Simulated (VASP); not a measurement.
OSZICAR of a VASP run on Au₃₆Mo₇S₁₄:

OSZICAR:
```
...
DAV:   5    -0.262262441241E+03   -0.15427E-03   -0.17966E-03  3294   0.381E-01    0.148E-01
DAV:   6    -0.262261979336E+03    0.46190E-03   -0.12873E-03  3134   0.327E-01    0.632E-02
DAV:   7    -0.262261867322E+03    0.11201E-03   -0.42395E-04  2710   0.916E-02    0.276E-02
DAV:   8    -0.262261867702E+03   -0.37994E-06   -0.98377E-05  2808   0.250E-02
  19 F= -.29095520E+03 E0= -.29094639E+03  d E =-.779628E-02
       N       E                     dE             d eps       ncg     rms          rms(c)
DAV:   1    -0.262273628381E+03   -0.11761E-01   -0.30445E+00  2504   0.259E+00    0.501E-01
DAV:   2    -0.262277764456E+03   -0.41361E-02   -0.45385E-02  2725   0.421E-01    0.258E-01
DAV:   3    -0.262277590010E+03    0.17445E-03   -0.11173E-03  2800   0.127E-01    0.151E-01
DAV:   4    -0.262278051991E+03   -0.46198E-03   -0.10671E-03  3022   0.278E-01    0.161E-01
DAV:   5    -0.262277650312E+03    0.40168E-03   -0.11514E-03  3398   0.351E-01    0.817E-02
DAV:   6    -0.262277437592E+03    0.21272E-03   -0.41715E-04  2821   0.123E-01    0.401E-02
DAV:   7    -0.262277443082E+03   -0.54901E-05   -0.20103E-04  2800   0.297E-02    0.220E-02
DAV:   8    -0.262277439893E+03    0.31889E-05   -0.30552E-05  1920   0.136E-02
  20 F= -.29095663E+03 E0= -.29094772E+03  d E =-.922971E-02
       N       E                     dE             d eps       ncg     rms          rms(c)
DAV:   1    -0.262297023783E+03   -0.19581E-01   -0.66103E+00  2504   0.377E+00    0.493E-01
DAV:   2    -0.262304486508E+03   -0.74627E-02   -0.80661E-02  2733   0.574E-01    0.264E-01
DAV:   3    -0.262304128821E+03    0.35769E-03   -0.23386E-03  2848   0.188E-01    0.181E-01
DAV:   4    -0.262304739555E+03   -0.61073E-03   -0.17700E-03  2982   0.370E-01    0.185E-01
DAV:   5    -0.262303998881E+03    0.74067E-03   -0.17493E-03  3422   0.417E-01    0.938E-02
DAV:   6    -0.262303780885E+03    0.21800E-03   -0.98529E-04  2749   0.147E-01    0.567E-02
DAV:   7    -0.262303787038E+03   -0.61527E-05   -0.29596E-04  2751   0.326E-02    0.293E-02
DAV:   8    -0.262303774975E+03    0.12063E-04   -0.50093E-05  2624   0.132E-02    0.158E-02
DAV:   9    -0.262303776085E+03   -0.11103E-05   -0.20929E-05  1487   0.139E-02
  21 F= -.29096187E+03 E0= -.29095282E+03  d E =-.524248E-02
       N       E                     dE             d eps       ncg     rms          rms(c)
DAV:   1    -0.262318474204E+03   -0.14699E-01   -0.45463E+00  2504   0.313E+00    0.403E-01
DAV:   2    -0.262323574982E+03   -0.51008E-02   -0.55311E-02  2733   0.474E-01    0.219E-01
DAV:   3    -0.262323291118E+03    0.28386E-03   -0.15421E-03  2848   0.123E-01    0.147E-01
DAV:   4    -0.262323698073E+03   -0.40696E-03   -0.10595E-03  3023   0.271E-01    0.147E-01
DAV:   5    -0.262323293259E+03    0.40481E-03   -0.12526E-03  3535   0.351E-01    0.794E-02
DAV:   6    -0.262323087548E+03    0.20571E-03   -0.57468E-04  2758   0.134E-01    0.442E-02
DAV:   7    -0.262323096170E+03   -0.86217E-05   -0.21501E-04  2743   0.267E-02    0.239E-02
DAV:   8    -0.262323089783E+03    0.63869E-05   -0.29230E-05  1776   0.976E-03
  22 F= -.29096372E+03 E0= -.29095462E+03  d E =-.708730E-02
       N       E                     dE             d eps       ncg     rms          rms(c)
DAV:   1    -0.262327998673E+03   -0.49025E-02   -0.40080E-01  2504   0.928E-01    0.122E-01
DAV:   2    -0.262328444633E+03   -0.44596E-03   -0.49250E-03  2727   0.142E-01    0.686E-02
DAV:   3    -0.262328420460E+03    0.24173E-04   -0.13907E-04  2864   0.398E-02    0.463E-02
DAV:   4    -0.262328461379E+03   -0.40919E-04   -0.10014E-04  2575   0.857E-02    0.467E-02
DAV:   5    -0.262328420234E+03    0.41145E-04   -0.10828E-04  2311   0.105E-01    0.246E-02
DAV:   6    -0.262328405425E+03    0.14809E-04   -0.66779E-05  2687   0.375E-02    0.147E-02
DAV:   7    -0.262328405813E+03   -0.38745E-06   -0.17815E-05  1568   0.819E-03
  23 F= -.29096385E+03 E0= -.29095474E+03  d E =-.721955E-02
       N       E                     dE             d eps       ncg     rms          rms(c)
DAV:   1    -0.262343224453E+03   -0.14819E-01   -0.30708E+00  2504   0.253E+00    0.349E-01
DAV:   2    -0.262346527989E+03   -0.33035E-02   -0.35685E-02  2725   0.382E-01    0.196E-01
DAV:   3    -0.262346393834E+03    0.13415E-03   -0.12474E-03  2888   0.145E-01    0.124E-01
DAV:   4    -0.262347054948E+03   -0.66111E-03   -0.13443E-03  3111   0.346E-01    0.151E-01
DAV:   5    -0.262346227320E+03    0.82763E-03   -0.10088E-03  3479   0.304E-01    0.704E-02
DAV:   6    -0.262346209461E+03    0.17859E-04   -0.50200E-04  2751   0.815E-02    0.440E-02
DAV:   7    -0.262346205863E+03    0.35977E-05   -0.95459E-05  2696   0.205E-02
  24 F= -.29096660E+03 E0= -.29095748E+03  d E =-.275423E-02
       N       E                     dE             d eps       ncg     rms          rms(c)
DAV:   1    -0.262355834138E+03   -0.96247E-02   -0.15035E+00  2504   0.177E+00    0.250E-01
DAV:   2    -0.262357453150E+03   -0.16190E-02   -0.17626E-02  2733   0.267E-01    0.135E-01
DAV:   3    -0.262357394430E+03    0.58721E-04   -0.60203E-04  2895   0.988E-02    0.862E-02
DAV:   4    -0.262357810530E+03   -0.41610E-03   -0.74855E-04  3135   0.260E-01    0.111E-01
DAV:   5    -0.262357305909E+03    0.50462E-03   -0.52652E-04  3295   0.218E-01    0.418E-02
DAV:   6    -0.262357317299E+03   -0.11390E-04   -0.24340E-04  2743   0.447E-02    0.311E-02
DAV:   7    -0.262357312820E+03    0.44789E-05   -0.31254E-05  2152   0.128E-02
  25 F= -.29096719E+03 E0= -.29095806E+03  d E =-.333975E-02
       N       E                     dE             d eps       ncg     rms          rms(c)
DAV:   1    -0.262370754330E+03   -0.13437E-01   -0.30617E+00  2504   0.251E+00    0.327E-01
DAV:   2    -0.262374160719E+03   -0.34064E-02   -0.35308E-02  2743   0.403E-01    0.185E-01
DAV:   3    -0.262374396802E+03   -0.23608E-03   -0.23263E-03  2863   0.293E-01    0.143E-01
DAV:   4    -0.262374391173E+03    0.56282E-05   -0.15371E-03  2911   0.398E-01    0.134E-01
DAV:   5    -0.262373828537E+03    0.56264E-03   -0.54204E-04  2878   0.188E-01    0.566E-02
DAV:   6    -0.262373876594E+03   -0.48057E-04   -0.52045E-04  2757   0.407E-02    0.460E-02
DAV:   7    -0.262373860065E+03    0.16528E-04   -0.36295E-05  2456   0.167E-02    0.240E-02
DAV:   8    -0.262373852480E+03    0.75847E-05   -0.13286E-05  1496   0.911E-03
  26 F= -.29096967E+03 E0= -.29096058E+03  d E =-.247491E-02
       N       E                     dE             d eps       ncg     rms          rms(c)
DAV:   1    -0.262386859717E+03   -0.13000E-01   -0.40321E+00  2504   0.288E+00    0.377E-01
DAV:   2    -0.262391330542E+03   -0.44708E-02   -0.46455E-02  2759   0.457E-01    0.208E-01
DAV:   3    -0.262391505370E+03   -0.17483E-03   -0.26178E-03  2847   0.294E-01    0.155E-01
DAV:   4    -0.262391689723E+03   -0.18435E-03   -0.19341E-03  2943   0.436E-01    0.154E-01
DAV:   5    -0.262390895941E+03    0.79378E-03   -0.76167E-04  2926   0.223E-01    0.612E-02
DAV:   6    -0.262390956598E+03   -0.60657E-04   -0.68598E-04  2734   0.451E-02    0.473E-02
DAV:   7    -0.262390938952E+03    0.17647E-04   -0.43380E-05  2568   0.173E-02    0.272E-02
DAV:   8    -0.262390929065E+03    0.98869E-05   -0.17253E-05  1496   0.934E-03
  27 F= -.29097063E+03 E0= -.29096164E+03  d E =-.344080E-02
       N       E                     dE             d eps       ncg     rms          rms(c)
DAV:   1    -0.262401541031E+03   -0.10602E-01   -0.23601E+00  2504   0.223E+00    0.250E-01
DAV:   2    -0.262403756975E+03   -0.22159E-02   -0.24126E-02  2767   0.322E-01    0.143E-01
DAV:   3    -0.262403621736E+03    0.13524E-03   -0.10018E-03  2808   0.936E-02    0.989E-02
DAV:   4    -0.262403956412E+03   -0.33468E-03   -0.75171E-04  3063   0.231E-01    0.924E-02
DAV:   5    -0.262403640455E+03    0.31596E-03   -0.86105E-04  3383   0.280E-01    0.548E-02
DAV:   6    -0.262403534071E+03    0.10638E-03   -0.27014E-04  2798   0.111E-01    0.284E-02
DAV:   7    -0.262403534570E+03   -0.49922E-06   -0.10247E-04  2703   0.198E-02    0.153E-02
DAV:   8    -0.262403529949E+03    0.46209E-05   -0.12386E-05  1488   0.902E-03
  28 F= -.29097134E+03 E0= -.29096245E+03  d E =-.711645E-03
       N       E                     dE             d eps       ncg     rms          rms(c)
DAV:   1    -0.262400732922E+03    0.28016E-02   -0.12636E-01  2504   0.517E-01    0.567E-02
DAV:   2    -0.262400850685E+03   -0.11776E-03   -0.12832E-03  2759   0.750E-02    0.350E-02
DAV:   3    -0.262400846623E+03    0.40627E-05   -0.54536E-05  2615   0.342E-02    0.223E-02
DAV:   4    -0.262400873188E+03   -0.26566E-04   -0.68177E-05  2095   0.761E-02    0.297E-02
DAV:   5    -0.262400838338E+03    0.34850E-04   -0.42111E-05  1983   0.626E-02    0.101E-02
DAV:   6    -0.262400838838E+03   -0.49957E-06   -0.23851E-05  1719   0.132E-02
  29 F= -.29097140E+03 E0= -.29096248E+03  d E =-.766871E-03
       N       E                     dE             d eps       ncg     rms          rms(c)
DAV:   1    -0.262405321942E+03   -0.44836E-02   -0.47236E-01  2504   0.994E-01    0.182E-01
DAV:   2    -0.262405936749E+03   -0.61481E-03   -0.65369E-03  2751   0.168E-01    0.960E-02
DAV:   3    -0.262405990971E+03   -0.54222E-04   -0.44961E-04  2863   0.131E-01    0.708E-02
DAV:   4    -0.262406028774E+03   -0.37803E-04   -0.37690E-04  2879   0.194E-01    0.679E-02
DAV:   5    -0.262405879517E+03    0.14926E-03   -0.14458E-04  2727   0.108E-01    0.297E-02
DAV:   6    -0.262405891848E+03   -0.12331E-04   -0.11891E-04  2758   0.231E-02    0.224E-02
DAV:   7    -0.262405885713E+03    0.61348E-05   -0.11219E-05  1696   0.957E-03
  30 F= -.29097193E+03 E0= -.29096308E+03  d E =-.534513E-03
```

Task: Which electronic solver shows in the log?

Result: It is blocked Davidson (ALGO = Normal, or the opening steps of other solvers). The INCAR had ALGO = Normal.

Task: Can the final energy be trusted as converged?

Result: The run converged. It stopped with EDIFF = 1E-5, NELM = 100, NSW = 120 and EDIFFG = -0.03 after 30 ionic steps (PBE GGA with D3 dispersion (Becke-Johnson damping), plane waves, VASP's PBE PAW potentials (set 64)).

The cell is MoS₂ on a gold slab, with the gold squeezed in-plane to fit the MoS₂ lattice and the cell held fixed. The energy is converged for this strained stack, not for gold at its own lattice constant.
